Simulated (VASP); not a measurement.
# Li3In (Pm-3m) in VASP: further runs

The runs below take Li3In through single point, with PBEsol.

All numbers are computed with VASP 6.6.1; they aren't measurements. Logs are shortened: lines on timing, memory, paths and dates and some standing lists are left out, and cuts for length are marked.

### 1 Starting point

Symmetry: Pm-3m, No. 221, cubic system. Conventional cell: a = 3.352 Å, b = 3.352 Å, c = 3.352 Å, α = 90.00°, β = 90.00°, γ = 90.00°. Around In (site symmetry m-3m) lie 12 Li at 2.37 Å. Li (site symmetry 4/mmm) has 4 In at 2.37 Å and 8 Li at 2.37 Å as nearest neighbours.

The cell was built by a generator and needn't be a form met in nature.

### 2 Single point, PBEsol

INCAR reads:

```
SYSTEM = Li3In
PREC     = Accurate       ! precision mode
ENCUT    = 520            ! plane-wave cutoff, eV
EDIFF    = 1E-6           ! SCF threshold, eV
ISMEAR   = 1              ! smearing method
SIGMA    = 0.1            ! smearing width, eV
LREAL    = .False.        ! projectors in reciprocal space
LASPH    = .True.         ! aspherical terms in the spheres
NELM     = 60             ! most SCF steps
ALGO     = Normal         ! electronic algorithm
ISIF     = 2              ! what is computed and relaxed
LWAVE    = .False.        ! write WAVECAR
LCHARG   = .False.        ! write CHGCAR
GGA      = PS             ! functional
NBANDS   = 19             ! bands
```

KPOINTS reads:

```
Automatic mesh
0
Gamma
  5 5 5
  0 0 0
```

POSCAR reads:

```
Li3In
1.0
    3.3517082726      0.0000000000      0.0000000000
    0.0000000000      3.3517082726      0.0000000000
    0.0000000000      0.0000000000      3.3517082726
In Li
1 3
Direct
    0.0000000000      0.0000000000      0.0000000000
    0.0000000000      0.5000000000      0.5000000000
    0.5000000000      0.0000000000      0.5000000000
    0.5000000000      0.5000000000      0.0000000000
```

Potentials or basis: VASP PAW PBE potentials, release 64 (In_d, Li_sv).

The run is started by

```console
> cat potpaw_PBE.64/In_d/POTCAR potpaw_PBE.64/Li_sv/POTCAR > POTCAR
> mpirun -np 1 vasp_std > vasp.out
```

OUTCAR:

```text
SYSTEM = Li3In
   PREC = Accurate
   ENCUT = 520
   EDIFF = 1E-6
   ISMEAR = 1
   LREAL = .False.
   LASPH = .True.
   NELM = 60
   ISIF = 2
   GGA = PS

 ion  position               nearest neighbor table
   1  0.000  0.000  0.000-   2 2.37   3 2.37   4 2.37   2 2.37   3 2.37   2 2.37   4 2.37   2 2.37
                             3 2.37   4 2.37   3 2.37   4 2.37
   2  0.000  0.500  0.500-   1 2.37   3 2.37   4 2.37   1 2.37   4 2.37   1 2.37   3 2.37   1 2.37
                             3 2.37   4 2.37   4 2.37   3 2.37
   3  0.500  0.000  0.500-   1 2.37   2 2.37   4 2.37   1 2.37   4 2.37   2 2.37   4 2.37   4 2.37
                             1 2.37   2 2.37   1 2.37   2 2.37
   4  0.500  0.500  0.000-   1 2.37   2 2.37   3 2.37   2 2.37   3 2.37   1 2.37   3 2.37   3 2.37
                             1 2.37   2 2.37   2 2.37   1 2.37

  LATTYP: Found a simple cubic cell.
 ALAT       =     3.3517082726

  Lattice vectors:

 A1 = (   3.3517082726,   0.0000000000,   0.0000000000)
 A2 = (   0.0000000000,   3.3517082726,   0.0000000000)
 A3 = (   0.0000000000,   0.0000000000,   3.3517082726)

Analysis of symmetry for initial positions (statically):
=====================================================================
 Subroutine PRICEL returns:
 Original cell was already a primitive cell.

 Routine SETGRP: Setting up the symmetry group for a
 simple cubic supercell.

 Subroutine GETGRP returns: Found 48 space group operations
 (whereof 48 operations were pure point group operations)
 out of a pool of 48 trial point group operations.

The static configuration has the point symmetry O_h .

Analysis of symmetry for dynamics (positions and initial velocities):
=====================================================================
 Subroutine PRICEL returns:
 Original cell was already a primitive cell.

 Routine SETGRP: Setting up the symmetry group for a
 simple cubic supercell.

 Subroutine GETGRP returns: Found 48 space group operations
 (whereof 48 operations were pure point group operations)
 out of a pool of 48 trial point group operations.

The dynamic configuration has the point symmetry O_h .

 Subroutine INISYM returns: Found 48 space group operations
 (whereof 48 operations are pure point group operations),
 and found     1 'primitive' translations

----------------------------------------------------------------------------------------

                                     Primitive cell

  volume of cell :      37.6529

  direct lattice vectors                    reciprocal lattice vectors
     3.351708273  0.000000000  0.000000000     0.298355322  0.000000000  0.000000000
     0.000000000  3.351708273  0.000000000     0.000000000  0.298355322  0.000000000
     0.000000000  0.000000000  3.351708273     0.000000000  0.000000000  0.298355322

  length of vectors
     3.351708273  3.351708273  3.351708273     0.298355322  0.298355322  0.298355322

  position of ions in fractional coordinates (direct lattice)
     0.000000000  0.000000000  0.000000000
     0.000000000  0.500000000  0.500000000
     0.500000000  0.000000000  0.500000000
     0.500000000  0.500000000  0.000000000

  ion indices of the primitive-cell ions
   primitive index   ion index
                 1           1
                 2           2
                 3           3
                 4           4

----------------------------------------------------------------------------------------

 KPOINTS: Automatic mesh

Automatic generation of k-mesh.
 Grid dimensions read from file:
 generate k-points for:    5    5    5

 Generating k-lattice:

  Cartesian coordinates                     Fractional coordinates (reciprocal lattice)
     0.059671064  0.000000000  0.000000000     0.200000000  0.000000000  0.000000000
     0.000000000  0.059671064  0.000000000     0.000000000  0.200000000  0.000000000
     0.000000000  0.000000000  0.059671064     0.000000000  0.000000000  0.200000000

  Length of vectors
     0.059671064  0.059671064  0.059671064

  Shift w.r.t. Gamma in fractional coordinates (k-lattice)
     0.000000000  0.000000000  0.000000000

 Subroutine IBZKPT returns following result:
 ===========================================

 Found     10 irreducible k-points:

 Following reciprocal coordinates:
            Coordinates               Weight
  0.000000  0.000000  0.000000      1.000000
  0.200000  0.000000  0.000000      6.000000
  0.400000  0.000000  0.000000      6.000000
  0.200000  0.200000  0.000000     12.000000
  0.400000  0.200000  0.000000     24.000000
  0.400000  0.400000  0.000000     12.000000
  0.200000  0.200000  0.200000      8.000000
  0.400000  0.200000  0.200000     24.000000
  0.400000  0.400000  0.200000     24.000000
  0.400000  0.400000  0.400000      8.000000
   k-points           NKPTS =     10   k-points in BZ     NKDIM =     10   number of bands    NBANDS=     19
   number of dos      NEDOS =    301   number of ions     NIONS =      4
   total plane-waves  NPLWV =  21952
   dimension x,y,z NGX =    28 NGY =   28 NGZ =   28
   dimension x,y,z NGXF=    56 NGYF=   56 NGZF=   56
   ions per type =               1   3
   NGX,Y,Z   is equivalent  to a cutoff of  13.89, 13.89, 13.89 a.u.
   NGXF,Y,Z  is equivalent  to a cutoff of  27.78, 27.78, 27.78 a.u.
 SYSTEM =  Li3In
   PREC   = accura    normal or accurate (medium, high low for compatibility)
   ISTART =      0    job   : 0-new  1-cont  2-samecut
   ICHARG =      2    charge: 1-file 2-atom 10-const
   ISPIN  =      1    spin polarized calculation?
   LNONCOLLINEAR =      F non collinear calculations
   LSORBIT =      F    spin-orbit coupling
   LASPH  =      T    aspherical Exc in radial PAW
   ENCUT  =  520.0 eV  38.22 Ry    6.18 a.u.   6.23  6.23  6.23*2*pi/ulx,y,z
   NELM   =     60;   NELMIN=  2; NELMDL= -5     # of ELM steps
   EDIFF  = 0.1E-05   stopping-criterion for ELM
   LREAL  =      F    real-space projection
   EDIFFG = 0.1E-04   stopping-criterion for IOM
   NSW    =      0    number of steps for IOM
   IBRION =     -1    ionic relax: 0-MD 1-quasi-New 2-CG
   NFREE  =      0    steps in history (QN), initial steepest desc. (CG)
   ISIF   =      2    stress and relaxation
   ISYM   =      2    0-nonsym 1-usesym 2-fastsym
   POTIM  = 0.5000    time-step for ionic-motion
   TEBEG  =    0.0;   TEEND  =   0.0 temperature during run
   PSTRESS=    0.0 pullay stress
   NELECT =      22.0000    total number of electrons
   NUPDOWN=      -1.0000    fix difference up-down
   EMIN   =  10.00;   EMAX   =-10.00  energy-range for DOS
   EFERMI =   0.00;   METHOD = LEGACY
   ISMEAR =     1;   SIGMA  =   0.10  broadening in eV -4-tet -1-fermi 0-gaus
   EFERMI_NEDOS =   21; number of points for ismear=-14 and -15
   IALGO  =     38    algorithm
   IMIX   =      4    mixing-type and parameters
     AMIX     =   0.40;   BMIX     =  1.00
     AMIX_MAG =   1.60;   BMIX_MAG =  1.00
  volume/ion in A,a.u.               =       9.41        63.52
  Fermi-wavevector in a.u.,A,eV,Ry     =   1.368620  2.586317 25.485350  1.873120
  Thomas-Fermi vector in A             =   2.494568
   LORBIT       =      0    0 simple, 1 ext, 2 COOP (PROOUT), +10 PAW based schemes
   GGA     = PS    functional components
   LHFCALC =     F    Hartree Fock is set to
   AEXX    =    0.0000 exact exchange contribution
   IVDW    =     0    specifies the selected vdW correction
   LEPSILON=     F    determine dielectric tensor
   LRPA    =     F    only Hartree local field effects (RPA)
 non-spin polarized calculation
 Methfessel and Paxton  Order N= 1 SIGMA  =   0.10
  energy-cutoff  :      520.00
  volume of cell :       37.65
 maximum number of plane-waves:      1022
 NGX is ok and might be reduce to    28
   NGX = 13   NGY = 13   NGZ = 13

 number of electron      21.9999972 magnetization

 Free energy of the ion-electron system (eV)
  ---------------------------------------------------
  ext. energy  EPLUGINS =         0.00000000
  ---------------------------------------------------
  free energy    TOTEN  =        -5.68880127 eV

  energy without entropy =       -5.68951901  energy(sigma->0) =       -5.68904052

 E-fermi :   8.8795     XC(G=0): -11.3190

 val. band max:        8.8158726051   @ k =   0.4000   0.2000   0.2000
 cond. band min:       8.9882772841   @ k =   0.4000   0.4000   0.0000
 fundamental gap:      0.1724046790
 Fermi energy:         8.8794692571

 k-point     1 :       0.0000    0.0000    0.0000
  band No.  band energies     occupation
      1     -36.2819      2.00000
      2     -35.9784      2.00000
      3     -35.9784      2.00000
      4      -6.2569      2.00000
      5      -6.2569      2.00000
      6      -5.9448      2.00000
[... 11 lines left out ...]
     18      19.9823      0.00000
     19      22.8488      0.00000

 k-point     2 :       0.2000    0.0000    0.0000
  band No.  band energies     occupation
      1     -36.2547      2.00000
      2     -36.0024      2.00000
      3     -35.9769      2.00000
      4      -6.2724      2.00000
      5      -6.1494      2.00000
      6      -6.0009      2.00000
[... 11 lines left out ...]
     18      21.2857      0.00000
     19      22.0376      0.00000

 k-point     3 :       0.4000    0.0000    0.0000
  band No.  band energies     occupation
      1     -36.1916      2.00000
      2     -36.0606      2.00000
      3     -35.9750      2.00000
      4      -6.2974      2.00000
      5      -6.0895      2.00000
      6      -6.0895      2.00000
[... 11 lines left out ...]
     18      23.4191      0.00000
     19      23.6952      0.00000

 k-point     4 :       0.2000    0.2000    0.0000
  band No.  band energies     occupation
      1     -36.2299      2.00000
      2     -36.0106      2.00000
      3     -35.9898      2.00000
      4      -6.2262      2.00000
      5      -6.0955      2.00000
      6      -6.0458      2.00000
[... 99 lines left out ...]
     18      20.4247      0.00000
     19      23.5668      0.00000

 k-point     9 :       0.4000    0.4000    0.2000
  band No.  band energies     occupation
      1     -36.1127      2.00000
      2     -36.0622      2.00000
      3     -36.0415      2.00000
      4      -6.1503      2.00000
      5      -6.0929      2.00000
      6      -6.0899      2.00000
[... 11 lines left out ...]
     18      22.7232      0.00000
     19      24.7464      0.00000

 k-point    10 :       0.4000    0.4000    0.4000
  band No.  band energies     occupation
      1     -36.0901      2.00000
      2     -36.0615      2.00000
      3     -36.0615      2.00000
      4      -6.1309      2.00000
      5      -6.1253      2.00000
      6      -6.1253      2.00000
[... 11 lines left out ...]
     18      26.2691      0.00000
     19      26.2691      0.00000

------------------------ aborting loop because EDIFF is reached ----------------------------------------

  FORCE on cell =-STRESS in cart. coord.  units (eV):
  Direction    XX          YY          ZZ          XY          YZ          ZX
  --------------------------------------------------------------------------------------
  -------------------------------------------------------------------------------------
  Total       14.1423618     14.1423618     14.1423618      0.0000000      0.0000000      0.0000000
  in kB      601.7746558    601.7746558    601.7746558      0.0000000      0.0000000      0.0000000
  external PRESSURE =     601.7746558 kB  Pullay stress =       0.0000000 kB

 VOLUME and BASIS-vectors are now :
 -----------------------------------------------------------------------------
  energy-cutoff  :      520.00
  volume of cell :       37.65
      direct lattice vectors                 reciprocal lattice vectors
     3.351708273  0.000000000  0.000000000     0.298355322  0.000000000  0.000000000
     0.000000000  3.351708273  0.000000000     0.000000000  0.298355322  0.000000000
     0.000000000  0.000000000  3.351708273     0.000000000  0.000000000  0.298355322

 POSITION                                       TOTAL-FORCE (eV/Angst)
 -----------------------------------------------------------------------------------
      0.00000      0.00000      0.00000         0.000000      0.000000      0.000000
      0.00000      1.67585      1.67585         0.000000      0.000000      0.000000
      1.67585      0.00000      1.67585         0.000000      0.000000      0.000000
      1.67585      1.67585      0.00000         0.000000      0.000000      0.000000
 -----------------------------------------------------------------------------------
    total drift:                               -0.000000      0.000000      0.000000

  FREE ENERGIE OF THE ION-ELECTRON SYSTEM (eV)
  ---------------------------------------------------
  free  energy   TOTEN  =        -5.6888012719 eV

  energy  without entropy=       -5.6895190125  energy(sigma->0) =       -5.68904052
```

Wall time 5.2 s (1 thread of Intel Xeon 6975P-C (Granite Rapids), shared host); peak memory 0.15 GiB.

Results:

```
Free energy            : -5.6888 eV
Band gap on the k mesh : none (metal or under the smearing width)
```

Caveat: the k mesh is coarse (spacing up to 0.37 Å⁻¹), so the values aren't converged; the cutoff is under 1.25 times the usual one of these potentials, so pressure, stress and relaxed cells hold a basis-set (Pulay) error; the pressure on the cell as given is tens of GPa; the PAW data sets were made with another functional, which shifts forces and pressure a little.

### 3 Single point, PBEsol

This run uses another cell than the first one, of 10.52 Å³/atom, 1.118 times its volume.

INCAR reads:

```
  PREC = Accurate
  ENCUT = 520
  EDIFF = 1E-7
  ISMEAR = 1
  SIGMA = 0.1
  LREAL = False
  LASPH = True
  NELM = 80
  ALGO = Normal
  ISIF = 2
  LWAVE = False
  LCHARG = False
  GGA = PS
  NBANDS = 19
```

KPOINTS reads:

```
regular mesh
0
Gamma
  5 5 5
```

POSCAR reads:

```
Li3In
1.0
    3.4787528528      0.0000000000      0.0000000000
    0.0000000000      3.4787528528      0.0000000000
    0.0000000000      0.0000000000      3.4787528528
In Li
1 3
Direct
    0.0000000000      0.0000000000      0.0000000000
    0.0000000000      0.5000000000      0.5000000000
    0.5000000000      0.0000000000      0.5000000000
    0.5000000000      0.5000000000      0.0000000000
```

Potentials or basis: VASP PAW PBE potentials, release 64 (In_d, Li_sv).

The run is started by

```console
> cat potpaw_PBE.64/In_d/POTCAR potpaw_PBE.64/Li_sv/POTCAR > POTCAR
> mpirun -np 1 vasp_std > vasp.out
```

Run time: 5.2 s. Hardware: 1 thread of Intel Xeon 6975P-C (Granite Rapids), shared host; peak memory 0.15 GiB.

The run converged. Its results:

| Property | Result |
| --- | --- |
| Free energy | -7.0673 eV |
| Band gap on the k mesh | none (metal or under the smearing width) |

Levels at points of the mesh, in eV from the Fermi level:
```csv
k point,band 9,band 10,band 11,band 12,band 13,band 14
"(0.00, 0.00, 0.00)",-8.51,0.31,0.31,0.31,5.23,7.29
```

Caveat: the k mesh is coarse (spacing up to 0.36 Å⁻¹), so the values aren't converged; the cutoff is under 1.25 times the usual one of these potentials, so pressure, stress and relaxed cells hold a basis-set (Pulay) error; the pressure on the cell as given is tens of GPa; the PAW data sets were made with another functional, which shifts forces and pressure a little.

### 4 Single point, PBEsol

This run uses another cell than the first one, of 12.49 Å³/atom, 1.327 times its volume.

INCAR reads:

```
SYSTEM = Li3In
PREC = Accurate ; ENCUT = 520
EDIFF = 1E-7 ; ISMEAR = 1
SIGMA = 0.1 ; LREAL = .False.
LASPH = .True. ; NELM = 80
ALGO = Normal ; ISIF = 2
LWAVE = .False. ; LCHARG = .False.
GGA = PS ; NBANDS = 19
```

KPOINTS reads:

```
regular mesh
0
Gamma
  5 5 5
  0 0 0
```

POSCAR reads:

```
Li3In
1.0
    3.6833186291      0.0000000000      0.0000000000
    0.0000000000      3.6833186291      0.0000000000
    0.0000000000      0.0000000000      3.6833186291
In Li
1 3
Direct
    0.0000000000      0.0000000000      0.0000000000
    0.0000000000      0.5000000000      0.5000000000
    0.5000000000      0.0000000000      0.5000000000
    0.5000000000      0.5000000000      0.0000000000
```

The run is started by

```console
> cat potpaw_PBE.64/In_d/POTCAR potpaw_PBE.64/Li_sv/POTCAR > POTCAR
> mpirun -np 1 vasp_std > vasp.out
```

Run time: 5.4 s. Hardware: 1 thread of Intel Xeon 6975P-C (Granite Rapids), shared host; peak memory 0.15 GiB.

Results (log left out):

```
Free energy            : -8.5046 eV
Band gap on the k mesh : none (metal or under the smearing width)
```

Levels at points of the mesh, in eV from the Fermi level:
```
           k point  band 7  band 8  band 9  band 10  band 11  band 12  band 13  band 14  band 15  band 16
(0.00, 0.00, 0.00)  -14.39  -14.39   -7.92     0.42     0.42     0.42     4.38     6.39     6.39     9.98
```

Caveat: the cutoff is under 1.25 times the usual one of these potentials, so pressure, stress and relaxed cells hold a basis-set (Pulay) error; the PAW data sets were made with another functional, which shifts forces and pressure a little.

### 5 Single point, PBEsol

This run uses another cell than the first one, of 18.44 Å³/atom, 1.958 times its volume.

INCAR reads:

```
SYSTEM = Li3In
PREC     = Accurate       ! precision mode
ENCUT    = 520            ! plane-wave cutoff, eV
EDIFF    = 1E-6           ! SCF threshold, eV
ISMEAR   = 1              ! smearing method
SIGMA    = 0.1            ! smearing width, eV
LREAL    = .FALSE.        ! projectors in reciprocal space
LASPH    = .TRUE.         ! aspherical terms in the spheres
NELM     = 60             ! most SCF steps
ALGO     = Normal         ! electronic algorithm
ISIF     = 2              ! what is computed and relaxed
LWAVE    = .FALSE.        ! write WAVECAR
LCHARG   = .FALSE.        ! write CHGCAR
GGA      = PS             ! functional
NBANDS   = 19             ! bands
```

KPOINTS reads:

```
Automatic mesh
0
G
  5 5 5
  0 0 0
```

POSCAR reads:

```
Li3In
1.0
    4.1934241709      0.0000000000      0.0000000000
    0.0000000000      4.1934241709      0.0000000000
    0.0000000000      0.0000000000      4.1934241709
In Li
1 3
Direct
    0.0000000000      0.0000000000      0.0000000000
    0.0000000000      0.5000000000      0.5000000000
    0.5000000000      0.0000000000      0.5000000000
    0.5000000000      0.5000000000      0.0000000000
```

The run is started by

```console
> cat potpaw_PBE.64/In_d/POTCAR potpaw_PBE.64/Li_sv/POTCAR > POTCAR
> mpirun -np 1 vasp_std > vasp.out
```

Wall time 5.8 s (1 thread of Intel Xeon 6975P-C (Granite Rapids), shared host); peak memory 0.17 GiB.

The run converged. Its results:

| Property | Result |
| --- | --- |
| Free energy | -9.5870 eV |
| Band gap on the k mesh | none (metal or under the smearing width) |

Levels at points of the mesh, in eV from the Fermi level:
```
           k point  band 9  band 10  band 11  band 12  band 13  band 14
(0.00, 0.00, 0.00)   -6.75     0.41     0.41     0.41     2.44     4.73
```

Caveat: the cutoff is under 1.25 times the usual one of these potentials, so pressure, stress and relaxed cells hold a basis-set (Pulay) error; the PAW data sets were made with another functional, which shifts forces and pressure a little.

### 6 Overview

| cell | mesh quality | gap on the mesh (eV) |
| --- | --- | --- |
| Pm-3m, 9.41 Å³/atom | coarse | none |
| Pm-3m, 10.52 Å³/atom | coarse | none |
| Pm-3m, 12.49 Å³/atom | not flagged | none |
| Pm-3m, 18.44 Å³/atom | not flagged | none |

Alike in all rows: task single point; level PBEsol; potentials or basis VASP PAW PBE potentials, release 64 (In_d, Li_sv); no spin polarisation; k mesh 5 × 5 × 5; cutoff (eV) 520; smearing methfessel-paxton 0.1 eV.

Caveats: some runs use coarse meshes; the cutoff is under 1.25 times the usual one of these potentials, so pressure, stress and relaxed cells hold a basis-set (Pulay) error; the PAW data sets were made with another functional, which shifts forces and pressure a little; the pressure on the cell as given is tens of GPa (some runs).

Total energies depend on the potentials used, so only differences within one code and one set of settings carry meaning.
